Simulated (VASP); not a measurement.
# Ga: convergence, relaxation of the cell

Ga, I4/mmm (no. 139), 1 atom in the cell. RPBE; PAW potentials Ga_d (PBE set). VASP 6.6.1. The cell is changed on purpose: volume scaled by 1.06.

Wanted: cell volume within 0.2 %; lattice lengths within 0.1 %; shortest distances from each atom, periodic images included within 0.005 Å.

What the run is for: cell; Accuracy asked: standard.

The series start from Plane-wave cutoff (eV): 430; Smearing width (eV): 0.1; k-point mesh: 15 × 15 × 15; Relaxation passes: 2; Ionic threshold (EDIFFG): -0.005; Electronic threshold (eV): 1e-6; Precision mode (PREC): Accurate; Relaxation algorithm: IBRION=2 POTIM=0.5. Each series keeps the choices made before it, and each single choice may use up half of a tolerance. Times cover all steps of a run.

## Plane-wave cutoff (eV)

| Plane-wave cutoff (eV) | Cell volume (Å³) | Lattice lengths, largest deviation against the largest value | Shortest distances from each atom, periodic images included, largest deviation (Å) | Time (s) |
|---|---|---|---|---|
| 280 | 19.21 | 1 % | 0.1024 | 69 |
| 330 | 19.56 | 0.1 % | 0.0019 | 52 |
| 370 | 19.41 | 0.37 % | 0.0085 | 69 |
| 430 | 19.52 | 0.12 % | 0.0064 | 108 |
| 500 | 19.73 | 1.5 % | 0.0585 | 83 |
| 600 | 19.59 | 0.042 % | 0.0001 | 134 |
| 750 (reference) | 19.61 | 0 % | 0.0000 | 200 |

## Smearing width (eV)

| Smearing width (eV) | Cell volume (Å³) | Lattice lengths, largest deviation against the largest value | Shortest distances from each atom, periodic images included, largest deviation (Å) | Time (s) |
|---|---|---|---|---|
| 0.4 | 19.62 | 0.013 % | 0.0002 | 94 |
| 0.3 | 19.6 | 0.059 % | 0.0013 | 103 |
| 0.2 | 19.58 | 0.11 % | 0.0013 | 120 |
| 0.15 | 19.59 | 0.13 % | 0.0029 | 125 |
| 0.1 | 19.59 | 0.11 % | 0.0028 | 134 |
| 0.05 (reference) | 19.62 | 0 % | 0.0000 | 124 |

These runs use the 15 × 15 × 15 mesh.

## k-point mesh

| k-point mesh | Cell volume (Å³) | Lattice lengths, largest deviation against the largest value | Shortest distances from each atom, periodic images included, largest deviation (Å) | Time (s) |
|---|---|---|---|---|
| 6 × 6 × 6 | 19.51 | 0.16 % | 0.0056 | 12 |
| 7 × 7 × 7 | 19.48 | 0.077 % | 0.0202 | 20 |
| 9 × 9 × 9 | 19.64 | 1.2 % | 0.0464 | 30 |
| 12 × 12 × 12 | 19.67 | 2.1 % | 0.0756 | 50 |
| 15 × 15 × 15 | 19.62 | 1.4 % | 0.0673 | 124 |
| 18 × 18 × 18 (reference) | 19.61 | 0 % | 0.0000 | 142 |

## Relaxation passes

| Relaxation passes | Cell volume (Å³) | Lattice lengths, largest deviation against the largest value | Shortest distances from each atom, periodic images included, largest deviation (Å) | Time (s) |
|---|---|---|---|---|
| 1 | 19.61 | 0 % | 0.0000 | 126 |
| 2 | 19.61 | 0 % | 0.0000 | 142 |
| 3 (reference) | 19.61 | 0 % | 0.0000 | 151 |

## Ionic threshold (EDIFFG)

| Ionic threshold (EDIFFG) | Cell volume (Å³) | Lattice lengths, largest deviation against the largest value | Shortest distances from each atom, periodic images included, largest deviation (Å) | Time (s) |
|---|---|---|---|---|
| -0.05 | 19.64 | 0.038 % | 0.0019 | 87 |
| -0.02 | 19.64 | 0.038 % | 0.0019 | 91 |
| -0.01 | 19.61 | 0.011 % | 0.0011 | 115 |
| -0.005 | 19.61 | 0 % | 0.0000 | 126 |
| -0.002 (reference) | 19.61 | 0 % | 0.0000 | 132 |

## Electronic threshold (eV)

| Electronic threshold (eV) | Cell volume (Å³) | Lattice lengths, largest deviation against the largest value | Shortest distances from each atom, periodic images included, largest deviation (Å) | Time (s) |
|---|---|---|---|---|
| 0.0001 | 19.55 | 0.2 % | 0.0040 | 110 |
| 1e-5 | 19.63 | 0.039 % | 0.0011 | 135 |
| 1e-6 | 19.61 | 0.062 % | 0.0034 | 115 |
| 1e-7 (reference) | 19.66 | 0 % | 0.0000 | 104 |

## Precision mode (PREC)

| Precision mode (PREC) | Cell volume (Å³) | Lattice lengths, largest deviation against the largest value | Shortest distances from each atom, periodic images included, largest deviation (Å) | Time (s) |
|---|---|---|---|---|
| Normal | 19.66 | 0.0042 % | 0.0001 | 50 |
| Accurate (reference) | 19.66 | 0 % | 0.0000 | 104 |

## Relaxation algorithm

| Relaxation algorithm | Cell volume (Å³) | Lattice lengths, largest deviation against the largest value | Shortest distances from each atom, periodic images included, largest deviation (Å) | Time (s) |
|---|---|---|---|---|
| IBRION=2 POTIM=0.5 | 19.66 | 0 % | 0.0000 | 50 |
| IBRION=2 POTIM=0.2 | 19.61 | 0.084 % | 0.0015 | 58 |
| IBRION=1 POTIM=0.5 | 19.61 | 0.067 % | 0.0022 | 47 |
| IBRION=1 POTIM=0.2 | 19.6 | 0.1 % | 0.0022 | 40 |

## Question

The rows run from the loosest to the tightest (no order: relaxation algorithm). For each series: choose the loosest value from which every tighter one stays within half of the tolerance; where there is no order, keep the first row unless others stay within half of the tolerance and take at least 30 % less time, and then take the fastest.

## Answer

- Plane-wave cutoff (eV): 600
- Smearing width (eV): 0.05, the tightest run, since the next looser one is off by more than half of the tolerance (convergence isn't shown beyond it)
- k-point mesh: 18 × 18 × 18, the tightest run, since the next looser one is off by more than half of the tolerance (convergence isn't shown beyond it)
- Relaxation passes: 1
- Ionic threshold (EDIFFG): -0.01
- Electronic threshold (eV): 1e-7, the tightest run, since the next looser one is off by more than half of the tolerance (convergence isn't shown beyond it)
- Precision mode (PREC): Normal
- Relaxation algorithm: IBRION=2 POTIM=0.5

## All choices together

| Input | Cell volume (Å³) | Lattice lengths, largest deviation against the largest value | Shortest distances from each atom, periodic images included, largest deviation (Å) | Time (s) |
|---|---|---|---|---|
| the program's defaults (naive) | 19.06 | 0.6 % | 0.0442 | 3.3 |
| chosen settings | 19.66 | 0.055 % | 0.0018 | 50 |
| reference settings throughout | 19.62 | 0 % | 0.0000 | 180 |

The chosen settings stay within the tolerance of the reference run, but the reference itself isn't shown to be converged in: Smearing width (eV), k-point mesh, Electronic threshold (eV).

Values of the reference run: Lattice lengths: 3.088, 3.088, 3.088 Å; Shortest distances from each atom, periodic images included: 2.925, 2.925, 2.925, 2.925 Å.

## The input

INCAR.step1:
```
GGA = RP
ISMEAR = 1
SIGMA = 0.05
LWAVE = False
LCHARG = False
NSW = 80
PREC = Normal
LASPH = True
LREAL = False
ALGO = Normal
EDIFF = 1E-7
NELM = 120
GGA_COMPAT = False
IBRION = 2
ISIF = 3
EDIFFG = -0.01
NELMIN = 4
ENCUT = 600
KPAR = 8
POTIM = 0.5
```

INCAR.step2, as INCAR.step1 but for:
```
- NSW = 80
- IBRION = 2
- ISIF = 3
- EDIFFG = -0.01
- NELMIN = 4
- POTIM = 0.5
+ ISIF = 2
```

KPOINTS:
```
Automatic mesh
0
Gamma
  18 18 18
  0 0 0
```

POSCAR.step1:
```
Ga
1.0
   -1.4115506858      1.4115506858      2.3565534592
    1.4115506858     -1.4115506858      2.3565534592
    1.4115506858      1.4115506858     -2.3565534592
Ga
1
Direct
    0.0000000000      0.0000000000      0.0000000000
```

Commands (each step's output is kept before the next begins):
```
cat potpaw_PBE.64/Ga_d/POTCAR > POTCAR
cp INCAR.step1 INCAR
cp POSCAR.step1 POSCAR
mpirun -np 8 vasp_std > vasp.out
cp CONTCAR POSCAR
cp INCAR.step2 INCAR
mpirun -np 8 vasp_std > vasp.out
```

The chosen input took VASP 6.6.1 50 s on 8 cores (AMD EPYC 7R13 (Zen 3)), a shared host.

## An input that fails: too few ionic steps

It ends without the result that was asked for.

Changes against the starting input:
```
(steps 1 and 2)
- NSW = 80
- NELM = 120
+ NSW = 2
+ NELM = 92
```
